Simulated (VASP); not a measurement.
Here is the system:

```xyz
4
Lattice="1.8232 -3.1579 0.0000 1.8232 3.1579 0.0000 0.0000 0.0000 5.4863" Properties=species:S:1:pos:R:3 pbc="T T T"
Mn     0.0000     0.0000     2.7431
Mn     0.0000     0.0000     5.4863
As     1.8232     1.0527     1.3716
As     1.8232    -1.0527     4.1147
```
Starting moments (μB, in the order of the record's atoms Mn Mn As As): 2.8 2.8 -0.1 -0.1.

Calculation: PW91 GGA, VASP's PBE PAW potentials (set 64) (plane waves; VASP). Run with 520 eV cut-off, Gaussian smearing of 0.050 eV, potentials Mn_pv As.

Estimate the cell moment, band gap (along the path) with the smallest direct gap where there is one.

```yaml
band gap (along the path): none (metal, semimetal or under 0.01 eV)
cell_moment: 5.29 μB
```

Only differences to runs with the same potentials and settings are physical.

The compound is MnAs in the NiAs type structure. It was relaxed first, which changed the volume by -8 %.
